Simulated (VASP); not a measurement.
# Ga3Mo3Cl: single point with PBE

Crystal: Ga3Mo3Cl.

```
Ga Mo Cl
1.0
     4.82025    0.00000    0.00000
     0.00000    4.82025    0.00000
     0.00000    0.00000    4.82025
Ga Mo Cl
3 3 1
Direct
  0.00000 0.50000 0.00000
  0.00000 0.00000 0.50000
  0.50000 0.00000 0.00000
  0.50000 0.00000 0.50000
  0.50000 0.50000 0.00000
  0.00000 0.50000 0.50000
  0.50000 0.50000 0.50000
```

The cell was built by a generator and needn't be a form met in nature.

```json
{
  "Program": "VASP 6.6.1",
  "Task": "single point",
  "Functional": "PBE",
  "Potentials or basis": "VASP PAW PBE potentials, release 64 (Ga_d, Mo_sv, Cl)",
  "Cutoff": "520 eV",
  "k mesh": "6 × 6 × 6",
  "Occupations": "fermi-dirac, width 0.05 eV",
  "Spin": "no spin polarisation"
}
```

```yaml
Pressure: 23.8 GPa
Band_gap_on_the_k_mesh: none (metal or under the smearing width)
```

Levels at points of the mesh, in eV from the Fermi level:
```csv
k point,band 42,band 43,band 44,band 45,band 46,band 47
"(0.00, 0.00, 0.00)",-0.99,-0.35,-0.35,-0.35,0.90,1.21
"(0.50, 0.00, 0.00)",-0.91,-0.75,-0.25,-0.25,0.81,1.21
"(0.50, 0.50, 0.00)",-1.95,-0.30,-0.11,0.04,0.19,0.84
"(0.50, 0.50, 0.50)",-0.30,-0.30,0.60,0.60,0.60,1.23
```

Wall time 110 s on 1 thread of Intel(R) Xeon(R) Platinum 8559C (Emerald Rapids), on a shared host, peak memory 0.26 GiB.

Caveat: so large a pressure means that the cell lies far from this level's equilibrium, or that cutoff or potentials fall short.
